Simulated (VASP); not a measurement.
# A slab model of 3 units of Li2O (111) on ZrC(111), part 2 of 4

Aim: model 3 units of Li2O (111) on ZrC(111) by a slab and find how far its highest filled level lies below the vacuum.

VASP 6.6.1; PBEsol; plane waves and PAW (Zr_sv, C, Li, O).

So far. Step 2 (Surface relaxation): The run used up its steps with a largest force of 0.13 eV/Å at its last finished step, so it is continued.

**3. Going on with the relaxation**

The relaxation goes on from where it stopped.

INCAR reads:

```
SYSTEM = Li6Zr4C3O3
PREC = Normal
ENCUT = 400
EDIFF = 1E-05
NELM = 120
ISMEAR = -1
SIGMA = 0.1
LREAL = Auto
ALGO = Fast
GGA = PS
NBANDS = 58
LORBIT = 11
LWAVE = .FALSE.
LCHARG = .FALSE.
KPAR = 4
IBRION = 2
NSW = 40
ISIF = 2
EDIFFG = -0.03
POTIM = 0.25
MAXMIX = 40
IDIPOL = 3
LDIPOL = .TRUE.
DIPOL = 0.5 0.5 0.529
```

POSCAR reads:

```
Li6Zr4C3O3
1.0
    3.2668333300      0.0000000000      0.0000000000
   -1.6334166600      2.8291606500      0.0000000000
    0.0000000000      0.0000000000     35.4668112194
Zr C Li O
4 3 6 3
Direct
    0.6666666700      0.3333333300      0.2679036796
    0.3333333300      0.6666666700      0.3415050543
    0.0000000000      0.0000000000      0.4156112629
    0.6666666700      0.3333333300      0.4905656083
    0.0000000000      0.0000000000      0.2998351612
    0.6666666700      0.3333333300      0.3787958784
    0.3333333300      0.6666666700      0.4576263132
    0.0000000033      0.9999999967      0.5532581684
    0.3333333333      0.6666666667      0.5874065732
    0.6666666633      0.3333333367      0.6266810105
    0.0000000033      0.9999999967      0.6646552243
    0.3333333333      0.6666666667      0.7027412374
    0.6666666633      0.3333333367      0.7395469533
    0.6666666633      0.3333333367      0.5685211911
    0.3333333333      0.6666666667      0.6450147194
    0.0000000033      0.9999999967      0.7211934024
```

KPOINTS reads:

```
Automatic mesh
0
Gamma
12 12 1
0 0 0
```

The projector-augmented-wave data sets are Zr_sv, C, Li and O (PBE family, release 64).

Run with:

```bash
$ mpirun -np 4 vasp_std
```

The program printed:

```text
[banner, memory and clock lines left out]
running    4 mpi-ranks, on    1 nodes
 distrk:  each k-point on    1 cores,    4 groups
 distr:  one band on    1 cores,    1 groups

 POSCAR found type information on POSCAR ZrC LiO
 POSCAR found :  4 types and      16 ions
 [... a notice as in an earlier step ...]

 LDA part: xc-table for (Slater+PW92), standard interpolation
 POSCAR, INCAR and KPOINTS ok, starting setup
 FFT: planning ... GRIDC
 FFT: planning ... GRID_SOFT
 FFT: planning ... GRID
 WAVECAR not read
 entering main loop
       N       E                     dE             d eps       ncg     rms          rms(c)
DAV:   1     0.649188196628E+03    0.64919E+03   -0.37269E+04  2476   0.107E+03
DAV:   2    -0.573518159727E+02   -0.70654E+03   -0.68148E+03  2708   0.334E+02
DAV:   3    -0.127809737623E+03   -0.70458E+02   -0.69514E+02  3150   0.906E+01
DAV:   4    -0.134838572609E+03   -0.70288E+01   -0.70100E+01  3856   0.238E+01
DAV:   5    -0.135288938314E+03   -0.45037E+00   -0.45031E+00  3296   0.430E+00    0.431E+01
RMM:   6    -0.377771095098E+03   -0.24248E+03   -0.22162E+02  3051   0.388E+01    0.578E+01
RMM:   7    -0.324345541692E+03    0.53426E+02   -0.12962E+02  2725   0.247E+01    0.333E+01
RMM:   8    -0.231891087033E+03    0.92454E+02   -0.74553E+01  2542   0.185E+01    0.315E+01
RMM:   9    -0.125131788836E+03    0.10676E+03   -0.28223E+01  2395   0.118E+01    0.211E+01
RMM:  10    -0.119723676558E+03    0.54081E+01   -0.62901E+00  2461   0.761E+00    0.125E+01
RMM:  11    -0.119552131799E+03    0.17154E+00   -0.84156E+00  2693   0.662E+00    0.792E+00
RMM:  12    -0.114435991966E+03    0.51161E+01   -0.26097E+00  2699   0.380E+00    0.504E+00
RMM:  13    -0.113827278502E+03    0.60871E+00   -0.14374E+00  2902   0.281E+00    0.332E+00
RMM:  14    -0.113884767764E+03   -0.57489E-01   -0.49568E-01  2895   0.159E+00    0.316E+00
RMM:  15    -0.114244444046E+03   -0.35968E+00   -0.40172E-01  2916   0.148E+00    0.435E+00
RMM:  16    -0.113264826295E+03    0.97962E+00   -0.21021E-01  2891   0.112E+00    0.144E+00
RMM:  17    -0.113169035316E+03    0.95791E-01   -0.24355E-01  3151   0.116E+00    0.678E-01
RMM:  18    -0.113169054520E+03   -0.19203E-04   -0.53405E-02  2794   0.711E-01    0.933E-01
RMM:  19    -0.113122081258E+03    0.46973E-01   -0.23747E-02  3208   0.450E-01    0.246E-01
RMM:  20    -0.113131944047E+03   -0.98628E-02   -0.87741E-03  3279   0.268E-01    0.569E-01
RMM:  21    -0.113117211311E+03    0.14733E-01   -0.98594E-03  3238   0.243E-01    0.211E-01
RMM:  22    -0.113110517252E+03    0.66941E-02   -0.65602E-03  3262   0.179E-01    0.901E-02
RMM:  23    -0.113110302887E+03    0.21437E-03   -0.19234E-03  3368   0.105E-01    0.838E-02
RMM:  24    -0.113109650824E+03    0.65206E-03   -0.10593E-03  3157   0.871E-02    0.871E-02
RMM:  25    -0.113109305901E+03    0.34492E-03   -0.98726E-04  3220   0.759E-02    0.627E-02
RMM:  26    -0.113108916876E+03    0.38902E-03   -0.68325E-04  3062   0.535E-02    0.524E-02
RMM:  27    -0.113108756393E+03    0.16048E-03   -0.36402E-04  2915   0.393E-02    0.406E-02
WARNING in EDDRMM: call to ZHEGV failed, returncode =   8  4     16
RMM:  28    -0.113108804983E+03   -0.48590E-04   -0.19403E-04  2656   0.300E-02    0.310E-02
RMM:  29    -0.113108755991E+03    0.48992E-04   -0.16140E-04  2625   0.253E-02    0.180E-02
RMM:  30    -0.113108745194E+03    0.10797E-04   -0.54958E-05  2112   0.170E-02    0.118E-02
RMM:  31    -0.113108749385E+03   -0.41904E-05   -0.47284E-05  2040   0.149E-02
   1 F= -.11310875E+03 E0= -.11301485E+03  d E =-.113109E+03
 curvature:   0.00 expect dE= 0.000E+00 dE for cont linesearch  0.000E+00
 trial: gam= 0.00000 g(F)=  0.852E-03 g(S)=  0.000E+00 ort = 0.000E+00 (trialstep = 0.100E+01)
 search vector abs. value=  0.852E-03
 bond charge predicted
       N       E                     dE             d eps       ncg     rms          rms(c)
DAV:   1    -0.113109146589E+03   -0.40139E-03   -0.70889E-02  2514   0.128E+00    0.637E-02
RMM:   2    -0.113109585733E+03   -0.43914E-03   -0.35884E-03  2360   0.209E-01    0.644E-02
RMM:   3    -0.113109723889E+03   -0.13816E-03   -0.28488E-04  2670   0.617E-02    0.798E-02
RMM:   4    -0.113109588179E+03    0.13571E-03   -0.87863E-05  2454   0.288E-02    0.440E-02
RMM:   5    -0.113109509634E+03    0.78544E-04   -0.43788E-05  2013   0.162E-02    0.132E-02
RMM:   6    -0.113109484099E+03    0.25536E-04   -0.15759E-05  1571   0.106E-02    0.103E-02
RMM:   7    -0.113109463577E+03    0.20522E-04   -0.13541E-05  1574   0.102E-02    0.699E-03
RMM:   8    -0.113109464293E+03   -0.71648E-06   -0.53919E-06  1263   0.654E-03
   2 F= -.11310946E+03 E0= -.11301570E+03  d E =-.714908E-03
[... from here on, the cycles between the ionic steps are left out ...]
   3 F= -.11310999E+03 E0= -.11301640E+03  d E =-.123898E-02
   4 F= -.11311062E+03 E0= -.11301710E+03  d E =-.629706E-03
   5 F= -.11311227E+03 E0= -.11301882E+03  d E =-.227694E-02
   6 F= -.11311386E+03 E0= -.11302036E+03  d E =-.386699E-02
   7 F= -.11311456E+03 E0= -.11302109E+03  d E =-.701112E-03
   8 F= -.11311631E+03 E0= -.11302295E+03  d E =-.245382E-02
[...]
WARNING in EDDRMM: call to ZHEGV failed, returncode =   6  3     23
   9 F= -.11311855E+03 E0= -.11302540E+03  d E =-.469426E-02
[...]
WARNING in EDDRMM: call to ZHEGV failed, returncode =   6  3     21
[...]
WARNING in EDDRMM: call to ZHEGV failed, returncode =   6  3     30
  10 F= -.11311730E+03 E0= -.11302456E+03  d E =-.344791E-02
  11 F= -.11311896E+03 E0= -.11302600E+03  d E =-.510614E-02
  12 F= -.11312005E+03 E0= -.11302711E+03  d E =-.108746E-02
  13 F= -.11312262E+03 E0= -.11302967E+03  d E =-.366200E-02
[...]
WARNING in EDDRMM: call to ZHEGV failed, returncode =   6  3     19
  14 F= -.11312488E+03 E0= -.11303198E+03  d E =-.592171E-02
[...]
WARNING in EDDRMM: call to ZHEGV failed, returncode =   6  3     37
  15 F= -.11312684E+03 E0= -.11303407E+03  d E =-.195725E-02
  16 F= -.11312884E+03 E0= -.11303628E+03  d E =-.395969E-02
  17 F= -.11313097E+03 E0= -.11303838E+03  d E =-.213024E-02
  18 F= -.11313178E+03 E0= -.11303920E+03  d E =-.293720E-02
  19 F= -.11313180E+03 E0= -.11303921E+03  d E =-.295274E-02
  20 F= -.11313202E+03 E0= -.11303946E+03  d E =-.317879E-02
  21 F= -.11313420E+03 E0= -.11304171E+03  d E =-.217861E-02
  22 F= -.11313484E+03 E0= -.11304218E+03  d E =-.281793E-02
  23 F= -.11313492E+03 E0= -.11304228E+03  d E =-.290012E-02
  24 F= -.11313713E+03 E0= -.11304472E+03  d E =-.221307E-02
[...]
WARNING in EDDRMM: call to ZHEGV failed, returncode =   8  4     17
  25 F= -.11313768E+03 E0= -.11304549E+03  d E =-.275494E-02
[...]
WARNING in EDDRMM: call to ZHEGV failed, returncode =   8  4     43
  26 F= -.11313971E+03 E0= -.11304806E+03  d E =-.203418E-02
  27 F= -.11313985E+03 E0= -.11304830E+03  d E =-.216935E-02
  28 F= -.11313992E+03 E0= -.11304854E+03  d E =-.224483E-02
  29 F= -.11314097E+03 E0= -.11304942E+03  d E =-.104459E-02
  30 F= -.11314123E+03 E0= -.11304956E+03  d E =-.131013E-02
  31 F= -.11314138E+03 E0= -.11304967E+03  d E =-.144020E-03
 trial-energy change:   -0.000144  1 .order   -0.000134   -0.000467    0.000199
 step:   2.5761(harm=  2.5761)  dis= 0.00271  next Energy=  -113.141396 (dE=-0.164E-03)
 bond charge predicted
       N       E                     dE             d eps       ncg     rms          rms(c)
DAV:   1    -0.113141395900E+03   -0.23188E-04   -0.10227E-02  2384   0.496E-01    0.368E-02
RMM:   2    -0.113141413189E+03   -0.17289E-04   -0.16574E-04  2082   0.646E-02    0.169E-02
RMM:   3    -0.113141414702E+03   -0.15130E-05   -0.13356E-05  1415   0.160E-02
  32 F= -.11314141E+03 E0= -.11304971E+03  d E =-.183009E-03
 curvature:  -1.85 expect dE=-0.887E-04 dE for cont linesearch -0.767E-06
 trial: gam= 0.34717 g(F)=  0.478E-04 g(S)=  0.000E+00 ort = 0.871E-05 (trialstep = 0.345E+01)
 search vector abs. value=  0.760E-04
 reached required accuracy - stopping structural energy minimisation
```

It took 7.3 min on 4 MPI ranks of AMD EPYC 9R14 (Zen 4), shared host; peak memory 1.3 GiB.

OUTCAR, selected parts (step 3):

```text
The static configuration has the point symmetry C_3v.

 Found     19 irreducible k-points:

   NELECT =      84.0000    total number of electrons

 dipolmoment           0.000000      0.000000     -0.138236 electrons x Angstroem

 E-fermi :   2.6209

 k-point     1 :       0.0000    0.0000    0.0000
  band No.  band energies     occupation
    ...
     38       0.2822      2.00000
     39       1.2906      2.00000
     40       1.2908      2.00000
     41       2.0568      1.99293
     42       2.5884      1.16114
     43       3.0571      0.02518
     44       3.5158      0.00026
     45       3.5158      0.00026
     46       3.8038      0.00001
     47       4.1198      0.00000
    ...

 k-point     2 :       0.0833   -0.0000    0.0000
  band No.  band energies     occupation
    ...
     38       0.4603      2.00000
     39       0.9086      2.00000
     40       1.2538      2.00000
     41       2.1236      1.98625
     42       2.7089      0.58626
     43       3.0024      0.04313
     44       3.2038      0.00587
     45       3.6498      0.00007
     46       3.8222      0.00001
     47       4.1974      0.00000
    ...

  Total        1.6902333      1.6902333     -2.4914978      0.0000000      0.0000000     -0.0000000
  in kB        8.2613404      8.2613403    -12.1776743      0.0000000      0.0000000     -0.0000000
  external PRESSURE =       1.4483355 kB  Pullay stress =       0.0000000 kB

 POSITION                                       TOTAL-FORCE (eV/Angst)
 -----------------------------------------------------------------------------------
      1.63342      0.94305      9.65489        -0.000000      0.000000      0.022836
     -0.00000      1.88611     12.26801         0.000000     -0.000000     -0.018676
      3.26683      0.00000     14.88004         0.000000      0.000000      0.015563
      1.63342      0.94305     17.52328         0.000000      0.000000     -0.010522
      3.26683      0.00000     10.79012         0.000000      0.000000     -0.000247
      1.63342      0.94305     13.58425        -0.000000      0.000000     -0.006756
     -0.00000      1.88611     16.36767        -0.000000      0.000000     -0.005498
     -1.63342      2.82916     19.61902         0.000000      0.000000      0.020053
      0.00000      1.88611     20.76700         0.000000      0.000000     -0.005309
      1.63342      0.94305     22.11686         0.000000     -0.000000     -0.001554
     -1.63342      2.82916     23.43476        -0.000000      0.000000     -0.014432
      0.00000      1.88611     24.76346         0.000000      0.000000      0.002406
      1.63342      0.94305     26.07071         0.000000      0.000000     -0.004661
      1.63342      0.94305     20.09783         0.000000      0.000000      0.002442
      0.00000      1.88611     22.73924        -0.000000      0.000000      0.001918
     -1.63342      2.82916     25.40264         0.000000     -0.000000      0.002437
 -----------------------------------------------------------------------------------
    total drift:                               -0.000217     -0.000209     -0.008592

  FREE ENERGIE OF THE ION-ELECTRON SYSTEM (eV)
  ---------------------------------------------------
  free  energy   TOTEN  =      -113.1414147024 eV

  energy  without entropy=     -112.9580015416  energy(sigma->0) =     -113.04970812

 reached required accuracy - stopping structural energy minimisation

 vacuum level on the upper side and lower side of the slab         4.113         6.834

 total charge
# of ion       s       p       d       tot
------------------------------------------
    1        2.211   5.991   1.757   9.959
    2        2.180   6.045   1.701   9.926
    3        2.182   6.046   1.702   9.930
    4        2.201   6.015   1.764   9.980
    5        0.889   1.504   0.000   2.393
    6        0.887   1.507   0.000   2.394
    7        0.889   1.494   0.000   2.384
    8        0.146   0.314   0.000   0.460
    9        0.133   0.283   0.000   0.415
   10        0.132   0.277   0.000   0.409
   11        0.132   0.275   0.000   0.407
   12        0.133   0.276   0.000   0.409
   13        0.107   0.208   0.000   0.315
   14        1.560   3.479   0.000   5.039
   15        1.556   3.496   0.000   5.052
   16        1.558   3.473   0.000   5.031
--------------------------------------------------
tot         16.895  40.683   6.923  64.501

[... 7 parts as in an earlier step ...]

[... 6 further parts left out ...]
```

The PAW data sets were made with PBE, which is usual practice but a small mismatch for other functionals. The run keeps the 6 symmetry operations of its start, so it cannot find a distortion of lower symmetry.

The steps of the relaxation (22 of 32):

```tsv
step	energy less that of the first step (eV)	largest force (eV/Å)
1	0.0000	0.1368
2	-0.0007	0.0661
4	-0.0019	0.0668
5	-0.0035	0.0695
7	-0.0058	0.1455
8	-0.0076	0.0911
10	-0.0086	0.3011
11	-0.0102	0.1418
13	-0.0139	0.0930
14	-0.0161	0.1232
16	-0.0201	0.0996
17	-0.0222	0.0786
19	-0.0230	0.1262
20	-0.0233	0.0983
22	-0.0261	0.1264
23	-0.0262	0.0952
25	-0.0289	0.1141
26	-0.0310	0.0568
28	-0.0312	0.0727
29	-0.0322	0.0376
31	-0.0326	0.0453
32	-0.0327	0.0228
```

The atoms that moved most (Å):

```tsv
atom	dx	dy	dz	length
O16	0.000	0.000	-0.176	0.176
Li12	0.000	0.000	-0.161	0.161
Li13	0.000	0.000	-0.159	0.159
C5	0.000	0.000	0.156	0.156
Zr2	0.000	0.000	0.156	0.156
Zr1	0.000	0.000	0.153	0.153
C6	0.000	0.000	0.150	0.150
Zr3	0.000	0.000	0.140	0.140
```

The relaxed structure:

```xyz
16
Lattice="3.2668 0.0000 0.0000 -1.6334 2.8292 0.0000 0.0000 0.0000 35.4668" Properties=species:S:1:pos:R:3
Zr    1.6334    0.9431    9.6549
Zr    0.0000    1.8861   12.2680
Zr    0.0000    0.0000   14.8800
Zr    1.6334    0.9431   17.5233
C     0.0000    0.0000   10.7901
C     1.6334    0.9431   13.5843
C     0.0000    1.8861   16.3677
Li   -1.6334    2.8292   19.6190
Li    0.0000    1.8861   20.7670
Li    1.6334    0.9431   22.1169
Li   -1.6334    2.8292   23.4348
Li    0.0000    1.8861   24.7635
Li    1.6334    0.9431   26.0707
O     1.6334    0.9431   20.0978
O     0.0000    1.8861   22.7392
O    -1.6334    2.8292   25.4026
```

This step gave:

```
electronic cycles                               : 233
electrons                                       : 84
free energy (TOTEN)                             : -113.1414 eV
energy at zero smearing                         : -113.0497 eV
Fermi energy                                    : 2.621 eV
labelled metallic, from the levels on this mesh : yes
dipole moment                                   : 0, 0, -0.1382 e·Å
```

The run ended after 32 ionic steps, 0.033 eV below its first step, once the forces on the free atoms met EDIFFG = -0.03.

Only the dipole across the slab is computed (IDIPOL = 3); zeros along the plane are no results.

VASP counts the dipole in electrons times Å, so a positive number points the physical dipole along −c.

(Part 2 of 4 ends here.)

[Lines on the potential files, build, host, timing and source positions are cut from VASP's logs without a mark.]

[Logs are printed without paths, hosts, clocks, repeated set-up lines and the standing remarks that a program may print on its own settings, such as how far it seeks lower states.]

[Hosts, paths, dates, database ids (printed as entryN), source tags and the programs' standing remarks are cut or masked in the printed files.]

[In band tables of VASP the shares of atoms and orbitals are scaled to a sum of 1 inside the atoms' spheres.]

[Runs that stopped without an error message from VASP are left out.]
